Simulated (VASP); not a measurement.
These are PBE GGA, VASP's PBE PAW potentials (set 64) (plane waves; VASP) values and carry that method's errors.

VASP input:

File KPOINTS:
```
k-points along high-symmetry lines
15
Line-mode
Reciprocal
  0.000000   0.000000   0.000000 ! GAMMA
 -0.500000  -0.500000   0.000000 ! X

 -0.500000  -0.500000   0.000000 ! X
 -0.375000  -0.375000   0.250000 ! U

 -0.375000  -0.000000   0.375000 ! K
  0.000000   0.000000   0.000000 ! GAMMA

  0.000000   0.000000   0.000000 ! GAMMA
 -0.000000  -0.000000   0.500000 ! L

 -0.000000  -0.000000   0.500000 ! L
 -0.500000  -0.250000   0.250000 ! W

 -0.500000  -0.250000   0.250000 ! W
 -0.500000  -0.500000   0.000000 ! X
```

File POSCAR:
```
HgS
5.9995540
  0.0000000000   0.4999999971   0.4999999971
  0.4999999971   0.0000000000   0.4999999971
  0.4999999971   0.4999999971   0.0000000000
Hg S
1 1
Direct
  1.0000000000   0.0000000000   1.0000000000
  0.2500000000   0.2500000000   0.2500000000
```

INCAR:
```
LWAVE = F
GGA = PE   ! PBE
LCHARG = F
NELM = 100   ! most electronic steps
SYSTEM = HgS
LORBIT = 11   ! lm-projected
LMAXMIX = 6   ! l cut-off of mixed one-centre charges
LASPH = T   ! aspherical one-centre terms
PREC = Accurate
ICHARG = 11   ! fixed density
SIGMA = 0.05   ! width (eV)
ENCUT = 400
ALGO = Normal
LREAL = F
ISMEAR = 0   ! Gaussian
EDIFF = 1E-7   ! SCF stop (eV)
```

POTCAR, in this order: Hg S (PBE.64 set). Program: vasp_std. Read from the step before: CHGCAR.

The run wrote:

File OSZICAR:
```
       N       E                     dE             d eps       ncg     rms          rms(c)
DAV:   1     0.959138977754E+02    0.95914E+02   -0.77223E+03  2404   0.100E+03
DAV:   2     0.113604865380E-01   -0.95903E+02   -0.91451E+02  2740   0.261E+02
DAV:   3    -0.380635452083E+01   -0.38177E+01   -0.37922E+01  2770   0.527E+01
DAV:   4    -0.383364619737E+01   -0.27292E-01   -0.27285E-01  2665   0.462E+00
DAV:   5    -0.383404684570E+01   -0.40065E-03   -0.40064E-03  2805   0.540E-01
DAV:   6    -0.383405532362E+01   -0.84779E-05   -0.84779E-05  2705   0.740E-02
DAV:   7    -0.383405553666E+01   -0.21304E-06   -0.21308E-06  2785   0.112E-02
DAV:   8    -0.383405554181E+01   -0.51539E-08   -0.52719E-08  2047   0.176E-03
   1 F= -.38340555E+01 E0= -.38324181E+01  d E =-.327487E-02
```

File OUTCAR:
```
 val. band max:        1.3946360149   @ k =   0.0000   0.0000   0.0000

 cond. band min:       1.5277433608   @ k =   0.0000   0.0000   0.0357



 k-point     1 :       0.0000    0.0000    0.0000
  band No.  band energies     occupation
      1     -11.3455      2.00000
      2      -5.2603      2.00000
      3      -5.2603      2.00000
      4      -5.2603      2.00000
      5      -4.4952      2.00000
      6      -4.4952      2.00000
      7       0.8510      2.00000
      8       1.3946      1.50384
      9       1.3946      1.50384
     10       1.3946      1.50384
     11       7.5247      0.00000
     12       7.5247      0.00000
     13       7.5247      0.00000

 k-point     2 :      -0.0357   -0.0357    0.0000
  band No.  band energies     occupation
      1     -11.3382      2.00000
      2      -5.2606      2.00000
      3      -5.2551      2.00000
      4      -5.2551      2.00000
      5      -4.4975      2.00000
      6      -4.4937      2.00000
      7       0.6675      2.00000
      8       1.3647      1.87301
      9       1.3647      1.87301
     10       1.5861      0.00000
     11       7.4329      0.00000
     12       7.5601      0.00000
     13       7.5601      0.00000

 k-point     3 :      -0.0714   -0.0714    0.0000
  band No.  band energies     occupation
      1     -11.3166      2.00000
      2      -5.2609      2.00000
      3      -5.2396      2.00000
      4      -5.2396      2.00000
      5      -4.5042      2.00000
      6      -4.4889      2.00000
      7       0.3499      2.00000
      8       1.2778      1.99993
      9       1.2778      1.99993
     10       1.9262      0.00000
     11       7.1948      0.00000
     12       7.6645      0.00000
     13       7.6645      0.00000

 k-point     4 :      -0.1071   -0.1071    0.0000
  band No.  band energies     occupation
      1     -11.2816      2.00000
      2      -5.2601      2.00000
      3      -5.2141      2.00000
      4      -5.2141      2.00000
...
```

The density is held fixed in this step, so its total energy and stress have no physical meaning. Unless said otherwise, spin-orbit coupling is left out, though it shifts the bands of the heavy elements here.

The compound is HgS in the zinc blende structure, metacinnabar; cinnabar is the stable form. It was relaxed first, which changed the volume by +8 %.
